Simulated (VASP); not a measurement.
# YSb (P4_2/mmc) in VASP: notebook, part 2 of 3

VASP 6.6.1. Earlier steps stand in the parts before.

## (4) Single point, PBE (atoms taken out)

Input file INCAR:

```
PREC = Accurate
ENCUT = 520
EDIFF = 1E-6
ISMEAR = 0
SIGMA = 0.1
LREAL = False
LASPH = True
NELM = 100
ALGO = Normal
ISIF = 2
LWAVE = False
LCHARG = False
GGA = PE
NBANDS = 24
```

Input file KPOINTS:

```
Automatic mesh
0
Gamma
  4 4 4
```

Input file POSCAR:

```
YSb
1.0
    4.4443549550      0.0000000000      0.0000000000
    0.0000000000      4.4443549550      0.0000000000
    0.0000000000      0.0000000000      8.1718917888
Y Sb
2 2
Direct
    0.0000000000      0.5000000000      0.0000000000
    0.5000000000      0.0000000000      0.5000000000
    0.5000000000      0.5000000000      0.2500000000
    0.5000000000      0.5000000000      0.7500000000
```

Started as:

```sh
$ cat potpaw_PBE.64/Y_sv/POTCAR potpaw_PBE.64/Sb/POTCAR > POTCAR
$ mpirun -np 1 vasp_std > vasp.out
```

Run time: 2.1 min. Hardware: 1 thread of Intel Xeon Platinum 8259CL at 2.50GHz (Skylake/Cascade Lake), shared host; peak memory 0.31 GiB.

It converged, with:

| Quantity | Value |
| --- | --- |
| Free energy | -22.1710 eV |
| Pressure | 0.2 GPa |
| Band gap on the k mesh | zero (bands 16 and 17 overlap by 0.50 eV) |

Stress tensor (GPa, compression positive):
```
0.14 0.00 0.00
0.00 0.14 0.00
0.00 0.00 0.24
```

Levels at points of the mesh, in eV from the Fermi level:
```
           k point  band 14  band 15  band 16  band 17  band 18  band 19
(0.00, 0.00, 0.00)    -0.69    -0.12    -0.12     0.03     0.56     0.63
(0.50, 0.00, 0.00)    -1.03    -0.44    -0.36     0.11     1.34     1.54
(0.50, 0.50, 0.00)    -1.26    -1.18    -1.18     0.07     0.86     0.89
(0.00, 0.00, 0.50)    -1.33    -0.33    -0.33    -0.32    -0.32     1.56
(0.50, 0.00, 0.50)    -1.33    -1.03     0.18     0.53     1.29     1.38
(0.50, 0.50, 0.50)    -2.13    -1.53    -1.53     0.36     0.36     1.87
```

Caveat: the cell differs from its parent crystal (atoms taken out); spin-orbit coupling is left out, which moves the levels of the heavy elements.

## (5) Relaxation of cell and atoms, PBE (atoms taken out)

Input file INCAR:

```
SYSTEM = YSb
ALGO = Normal ; EDIFF = 1E-6
EDIFFG = -0.04 ; ENCUT = 600
GGA = PE ; IBRION = 2
ISIF = 3 ; ISMEAR = 0
LASPH = .True. ; LCHARG = .False.
LREAL = .False. ; LWAVE = .False.
NELM = 100 ; NSW = 90
PREC = Accurate ; SIGMA = 0.1
```

Input file KPOINTS:

```
k-points
0
Gamma
  4 4 4
  0 0 0
```

Input file POSCAR:

```
YSb
1.0
    4.8741880818      0.0000000000      0.0000000000
    0.0000000000      4.8741880818      0.0000000000
    0.0000000000      0.0000000000      7.0941816105
Y Sb
2 2
Direct
    0.0000000000      0.5000000000      0.0000000000
    0.5000000000      0.0000000000      0.5000000000
    0.5000000000      0.5000000000      0.2500000000
    0.5000000000      0.5000000000      0.7500000000
```

Potentials or basis: VASP PAW PBE potentials, release 64 (Y_sv, Sb).

Started as:

```sh
$ cat potpaw_PBE.64/Y_sv/POTCAR potpaw_PBE.64/Sb/POTCAR > POTCAR
$ mpirun -np 1 vasp_std > vasp.out
```

OUTCAR:

```text
SYSTEM = YSb
   EDIFF = 1E-6
   EDIFFG = -0.04
   ENCUT = 600
   GGA = PE
   IBRION = 2
   ISIF = 3
   ISMEAR = 0
   LASPH = .True.
   LREAL = .False.
   NELM = 100
   NSW = 90
   PREC = Accurate

 ion  position               nearest neighbor table
   1  0.000  0.500  0.000-   3 3.01   4 3.01   3 3.01   4 3.01
   2  0.500  0.000  0.500-   3 3.01   4 3.01   3 3.01   4 3.01
   3  0.500  0.500  0.250-   1 3.01   2 3.01   2 3.01   1 3.01   4 3.55   4 3.55
   4  0.500  0.500  0.750-   1 3.01   2 3.01   2 3.01   1 3.01   3 3.55   3 3.55

  LATTYP: Found a simple tetragonal cell.
 ALAT       =     4.8741880818
 C/A-ratio  =     1.4554591434

  Lattice vectors:

 A1 = (   4.8741880818,   0.0000000000,   0.0000000000)
 A2 = (   0.0000000000,   4.8741880818,   0.0000000000)
 A3 = (   0.0000000000,   0.0000000000,   7.0941816105)

Analysis of symmetry for initial positions (statically):
=====================================================================
 Subroutine PRICEL returns:
 Original cell was already a primitive cell.

 Routine SETGRP: Setting up the symmetry group for a
 simple tetragonal supercell.

 Subroutine GETGRP returns: Found 16 space group operations
 (whereof  8 operations were pure point group operations)
 out of a pool of 16 trial point group operations.

The static configuration has the point symmetry D_2h.
 The point group associated with its full space group is D_4h.

Analysis of symmetry for dynamics (positions and initial velocities):
=====================================================================
 Subroutine PRICEL returns:
 Original cell was already a primitive cell.

 Routine SETGRP: Setting up the symmetry group for a
 simple tetragonal supercell.

 Subroutine GETGRP returns: Found 16 space group operations
 (whereof  8 operations were pure point group operations)
 out of a pool of 16 trial point group operations.

The dynamic configuration has the point symmetry D_2h.
 The point group associated with its full space group is D_4h.

 Subroutine INISYM returns: Found 16 space group operations
 (whereof  8 operations are pure point group operations),
 and found     1 'primitive' translations

----------------------------------------------------------------------------------------

                                     Primitive cell

  volume of cell :     168.5415

  direct lattice vectors                    reciprocal lattice vectors
     4.874188082  0.000000000  0.000000000     0.205162374  0.000000000  0.000000000
     0.000000000  4.874188082  0.000000000     0.000000000  0.205162374  0.000000000
     0.000000000  0.000000000  7.094181610     0.000000000  0.000000000  0.140960586

  length of vectors
     4.874188082  4.874188082  7.094181610     0.205162374  0.205162374  0.140960586

  position of ions in fractional coordinates (direct lattice)
     0.000000000  0.500000000  0.000000000
     0.500000000  0.000000000  0.500000000
     0.500000000  0.500000000  0.250000000
     0.500000000  0.500000000  0.750000000

  ion indices of the primitive-cell ions
   primitive index   ion index
                 1           1
                 2           2
                 3           3
                 4           4

[... 30 lines left out ...]
  0.500000  0.000000  0.000000      2.000000
  0.250000  0.250000  0.000000      4.000000
  0.500000  0.250000  0.000000      4.000000
  0.500000  0.500000  0.000000      1.000000
[... 10 lines left out ...]
  0.500000  0.250000  0.500000      4.000000
  0.500000  0.500000  0.500000      1.000000
   k-points           NKPTS =     18   k-points in BZ     NKDIM =     18   number of bands    NBANDS=     20
   number of dos      NEDOS =    301   number of ions     NIONS =      4
   total plane-waves  NPLWV =  96000
   dimension x,y,z NGX =    40 NGY =   40 NGZ =   60
   dimension x,y,z NGXF=    80 NGYF=   80 NGZF=  120
   ions per type =               2   2
   NGX,Y,Z   is equivalent  to a cutoff of  13.64, 13.64, 14.06 a.u.
   NGXF,Y,Z  is equivalent  to a cutoff of  27.29, 27.29, 28.12 a.u.
 SYSTEM =  YSb
   PREC   = accura    normal or accurate (medium, high low for compatibility)
   ISTART =      0    job   : 0-new  1-cont  2-samecut
   ICHARG =      2    charge: 1-file 2-atom 10-const
   ISPIN  =      1    spin polarized calculation?
   LNONCOLLINEAR =      F non collinear calculations
   LSORBIT =      F    spin-orbit coupling
   LASPH  =      T    aspherical Exc in radial PAW
   ENCUT  =  600.0 eV  44.10 Ry    6.64 a.u.   9.73  9.73 14.17*2*pi/ulx,y,z
   NELM   =    100;   NELMIN=  2; NELMDL= -5     # of ELM steps
   EDIFF  = 0.1E-05   stopping-criterion for ELM
   LREAL  =      F    real-space projection
   EDIFFG = -.4E-01   stopping-criterion for IOM
   NSW    =     90    number of steps for IOM
   IBRION =      2    ionic relax: 0-MD 1-quasi-New 2-CG
   NFREE  =      1    steps in history (QN), initial steepest desc. (CG)
   ISIF   =      3    stress and relaxation
   ISYM   =      2    0-nonsym 1-usesym 2-fastsym
   POTIM  = 0.5000    time-step for ionic-motion
   TEBEG  =    0.0;   TEEND  =   0.0 temperature during run
   PSTRESS=    0.0 pullay stress
   NELECT =      32.0000    total number of electrons
   NUPDOWN=      -1.0000    fix difference up-down
   EMIN   =  10.00;   EMAX   =-10.00  energy-range for DOS
   EFERMI =   0.00;   METHOD = LEGACY
   ISMEAR =     0;   SIGMA  =   0.10  broadening in eV -4-tet -1-fermi 0-gaus
   EFERMI_NEDOS =   21; number of points for ismear=-14 and -15
   IALGO  =     38    algorithm
   IMIX   =      4    mixing-type and parameters
     AMIX     =   0.40;   BMIX     =  1.00
     AMIX_MAG =   1.60;   BMIX_MAG =  1.00
  volume/ion in A,a.u.               =      42.14       284.34
  Fermi-wavevector in a.u.,A,eV,Ry     =   0.940927  1.778094 12.045828  0.885343
  Thomas-Fermi vector in A             =   2.068387
   LORBIT       =      0    0 simple, 1 ext, 2 COOP (PROOUT), +10 PAW based schemes
   GGA     = PE    functional components
   LHFCALC =     F    Hartree Fock is set to
   AEXX    =    0.0000 exact exchange contribution
   IVDW    =     0    specifies the selected vdW correction
   LEPSILON=     F    determine dielectric tensor
   LRPA    =     F    only Hartree local field effects (RPA)
 conjugate gradient relaxation of ions
 non-spin polarized calculation
 Gauss-broadening in eV      SIGMA  =   0.10
  energy-cutoff  :      600.00
  volume of cell :      168.54
 maximum number of plane-waves:      5660
 NGX is ok and might be reduce to    40
   NGX = 19   NGY = 19   NGZ = 29

--------------------------------------- Ionic step        1  -------------------------------------------

 number of electron      31.9999999 magnetization

 Free energy of the ion-electron system (eV)
  ---------------------------------------------------
  ext. energy  EPLUGINS =         0.00000000
  ---------------------------------------------------
  free energy    TOTEN  =       -21.97718232 eV

  energy without entropy =      -21.95611400  energy(sigma->0) =      -21.96664816

------------------------ aborting loop because EDIFF is reached ----------------------------------------

  FORCE on cell =-STRESS in cart. coord.  units (eV):
  Direction    XX          YY          ZZ          XY          YZ          ZX
  --------------------------------------------------------------------------------------
  -------------------------------------------------------------------------------------
  Total       -0.2510457     -0.2510457      1.3132675      0.0000000      0.0000000      0.0000000
  in kB       -2.3864731     -2.3864731     12.4840906      0.0000000      0.0000000      0.0000000
  external PRESSURE =       2.5703815 kB  Pullay stress =       0.0000000 kB
[... 95 lines left out ...]
  FREE ENERGIE OF THE ION-ELECTRON SYSTEM (eV)
  ---------------------------------------------------
  free  energy   TOTEN  =       -22.0413913906 eV

  energy  without entropy=      -22.0268417526  energy(sigma->0) =      -22.03411657

[... ionic steps 4 to 9 ...]

--------------------------------------- Ionic step       10  -------------------------------------------

 number of electron      32.0000000 magnetization

------------------------ aborting loop because EDIFF is reached ----------------------------------------
[... 71 lines left out ...]
--------------------------------------- Ionic step       12  -------------------------------------------

 number of electron      31.9999998 magnetization

 Free energy of the ion-electron system (eV)
  ---------------------------------------------------
  ext. energy  EPLUGINS =         0.00000000
  ---------------------------------------------------
  free energy    TOTEN  =       -22.17176076 eV

  energy without entropy =      -22.14829964  energy(sigma->0) =      -22.16003020

 E-fermi :   3.0006     XC(G=0):  -8.1689

 val. band max:        2.9883132175   @ k =   0.5000   0.0000   0.2500
 cond. band min:       3.0213047136   @ k =   0.2500   0.0000   0.2500
 fundamental gap:      0.0329914960
 Fermi energy:         3.0005607158

 k-point     1 :       0.0000    0.0000    0.0000
  band No.  band energies     occupation
      1     -40.5929      2.00000
      2     -40.5921      2.00000
      3     -20.7475      2.00000
      4     -20.7475      2.00000
      5     -20.5070      2.00000
      6     -20.4784      2.00000
[... 434 lines left out ...]
  FREE ENERGIE OF THE ION-ELECTRON SYSTEM (eV)
  ---------------------------------------------------
  free  energy   TOTEN  =       -22.1717607623 eV

  energy  without entropy=      -22.1482996431  energy(sigma->0) =      -22.16003020

 reached required accuracy - stopping structural energy minimisation
```

Wall time 12 min (1 thread of Intel Xeon Platinum 8259CL at 2.50GHz (Skylake/Cascade Lake), shared host); peak memory 0.38 GiB.

Results:

```yaml
Free_energy: -22.1718 eV
Relaxed_volume: 40.80 Å³/atom
Relaxed_cell: a = 4.489 Å, b = 4.489 Å, c = 8.100 Å, α = 90.00°, β = 90.00°, γ = 90.00°
Space_group_after_relaxing_to_0.1_Å: P4_2/mmc (No. 131)
Energy_gained_by_relaxing: 48.6 meV/atom
Ionic_steps: 12
Pressure_after_relaxing: 0.0 GPa
Band_gap_on_the_k_mesh: zero (bands 16 and 17 overlap by 0.53 eV)
```

Step by step:
```
step  energy change (eV)  largest force (eV/Å)  pressure (GPa)  volume (Å³)
   1              0.0000                0.0000            0.26       168.54
   2             -0.0213                0.0000           -0.11       170.18
   3             -0.0642                0.0000           -1.18       174.90
   4             -0.0664                0.0000           -1.61       176.76
   5             -0.0717                0.0000           -1.63       176.69
   6             -0.0876                0.0000           -1.69       176.43
   7             -0.1143                0.0000           -1.83       175.79
   8             -0.1104                0.0000           -2.20       174.06
   9             -0.1226                0.0000           -1.99       175.10
  10             -0.1516                0.0000           -1.57       172.33
  11             -0.1915                0.0000           -0.45       165.59
  12             -0.1946                0.0000            0.00       163.20
```

Final structure:
```cif
data_structure
_symmetry_space_group_name_H-M 'P 1'
_symmetry_Int_Tables_number 1
_cell_length_a 4.4886
_cell_length_b 4.4886
_cell_length_c 8.1004
_cell_angle_alpha 90.000
_cell_angle_beta 90.000
_cell_angle_gamma 90.000
_cell_volume 163.20
loop_
_atom_site_label
_atom_site_type_symbol
_atom_site_fract_x
_atom_site_fract_y
_atom_site_fract_z
_atom_site_occupancy
Y1 Y 0.00000 0.50000 0.00000 1
Y2 Y 0.50000 0.00000 0.50000 1
Sb1 Sb 0.50000 0.50000 0.25000 1
Sb2 Sb 0.50000 0.50000 0.75000 1
```

Levels at points of the mesh, in eV from the Fermi level:
```csv
k point,band 13,band 14,band 15,band 16,band 17,band 18,band 19,band 20
"(0.00, 0.00, 0.00)",-1.41,-0.70,-0.18,-0.18,0.06,0.69,0.71,1.60
"(0.50, 0.00, 0.00)",-2.06,-1.08,-0.43,-0.34,0.13,1.36,1.50,1.59
"(0.50, 0.50, 0.00)",-1.82,-1.16,-1.14,-1.14,0.07,0.83,0.92,0.92
"(0.00, 0.00, 0.50)",-1.38,-1.38,-0.36,-0.36,-0.33,-0.33,1.58,1.58
"(0.50, 0.00, 0.50)",-2.33,-1.39,-0.99,0.20,0.47,1.32,1.33,1.58
"(0.50, 0.50, 0.50)",-2.11,-2.11,-1.49,-1.49,0.35,0.35,1.91,1.91
```

Caveat: the cell differs from its parent crystal (atoms taken out); spin-orbit coupling is left out, which moves the levels of the heavy elements.

[end of part 2 of 3]
